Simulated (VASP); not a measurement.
Level of theory: optB86b-vdW, VASP's PBE PAW potentials (set 64) (plane waves; VASP).

A VASP calculation is set up with these files.

**POSCAR**
```
Au
2.9132390
  0.0000000000   0.7071067343   0.7071067343
  0.7071067343   0.0000000000   0.7071067343
  0.7071067343   0.7071067343   0.0000000000
Au
1
Cartesian
  0.0000000000   0.0000000000   0.0000000000
```

### KPOINTS
```
k-points along high-symmetry lines
15
Line-mode
Reciprocal
  0.000000   0.000000   0.000000 ! GAMMA
  0.500000   0.000000   0.500000 ! X

  0.500000   0.000000   0.500000 ! X
  0.625000   0.250000   0.625000 ! U

  0.375000   0.375000   0.750000 ! K
  0.000000   0.000000   0.000000 ! GAMMA

  0.000000   0.000000   0.000000 ! GAMMA
  0.500000   0.500000   0.500000 ! L

  0.500000   0.500000   0.500000 ! L
  0.500000   0.250000   0.750000 ! W

  0.500000   0.250000   0.750000 ! W
  0.500000   0.000000   0.500000 ! X
```

INCAR:
```
AGGAC = 0.0
PREC = Accurate
ENCUT = 520   ! plane-wave cut-off (eV)
LREAL = .FALSE.
LWAVE = .FALSE.
PARAM1 = 0.1234
LCHARG = .FALSE.
LORBIT = 11
EDIFF = 1E-7
SYSTEM = Au
PARAM2 = 1.0
ISMEAR = 0
LASPH = .TRUE.   ! aspherical one-centre terms
ICHARG = 11   ! fixed density
LMAXMIX = 6   ! l cut-off of mixed one-centre charges
GGA = MK
NELM = 100
SIGMA = 0.05
ALGO = Normal   ! blocked Davidson
LUSE_VDW = .TRUE.
```

POTCAR, in this order: Au (PBE.64 set). Program: vasp_std. Read from the step before: CHGCAR.

Output of the run:

**OSZICAR**
```
       N       E                     dE             d eps       ncg     rms          rms(c)
DAV:   1     0.484580111720E+02    0.48458E+02   -0.58938E+03  1748   0.108E+03
DAV:   2    -0.532514437289E+00   -0.48991E+02   -0.45615E+02  1689   0.202E+02
DAV:   3    -0.934948193576E+00   -0.40243E+00   -0.40227E+00  1898   0.195E+01
DAV:   4    -0.936204175825E+00   -0.12560E-02   -0.12559E-02  1878   0.112E+00
DAV:   5    -0.936214351888E+00   -0.10176E-04   -0.10176E-04  1835   0.910E-02
DAV:   6    -0.936214455447E+00   -0.10356E-06   -0.10378E-06  1883   0.865E-03
DAV:   7    -0.936214456354E+00   -0.90688E-09   -0.11090E-08  1645   0.908E-04
   1 F= -.93621446E+00 E0= -.93620093E+00  d E =-.270613E-04
```

File OUTCAR:
```
 val. band max:        9.8068568182   @ k =   0.5000   0.4286   0.5714

 cond. band min:       9.9841618293   @ k =   0.2946   0.2946   0.5893



 k-point     1 :       0.0000    0.0000    0.0000
  band No.  band energies     occupation
      1      -0.6513      2.00000
      2       4.3894      2.00000
      3       4.3894      2.00000
      4       4.3894      2.00000
      5       5.8382      2.00000
      6       5.8382      2.00000
      7      23.6149      0.00000
      8      27.3623      0.00000
      9      27.3623      0.00000

 k-point     2 :       0.0357    0.0000    0.0357
  band No.  band energies     occupation
      1      -0.5930      2.00000
      2       4.3597      2.00000
      3       4.4150      2.00000
      4       4.4150      2.00000
      5       5.8063      2.00000
      6       5.8508      2.00000
      7      23.6842      0.00000
      8      27.1460      0.00000
      9      27.3224      0.00000

 k-point     3 :       0.0714    0.0000    0.0714
  band No.  band energies     occupation
      1      -0.4193      2.00000
      2       4.2734      2.00000
      3       4.4920      2.00000
      4       4.4920      2.00000
      5       5.7142      2.00000
      6       5.8886      2.00000
      7      23.8874      0.00000
      8      26.6568      0.00000
      9      27.1768      0.00000

 k-point     4 :       0.1071    0.0000    0.1071
  band No.  band energies     occupation
      1      -0.1351      2.00000
      2       4.1372      2.00000
      3       4.6190      2.00000
      4       4.6190      2.00000
      5       5.5713      2.00000
      6       5.9498      2.00000
      7      24.2117      0.00000
      8      26.1250      0.00000
      9      26.8585      0.00000

 k-point     5 :       0.1429    0.0000    0.1429
  band No.  band energies     occupation
      1       0.2498      2.00000
      2       3.9617      2.00000
      3       4.7943      2.00000
      4       4.7943      2.00000
...
```

The density is held fixed in this step, so its total energy and stress have no physical meaning. Unless said otherwise, spin-orbit coupling is left out, though it shifts the bands of the heavy elements here.

The crystal is Au in the fcc structure, a metal. The "val. band max" and "cond. band min" in OUTCAR are only the sampled levels on either side of the Fermi level, so their difference is no band gap. It was relaxed first.
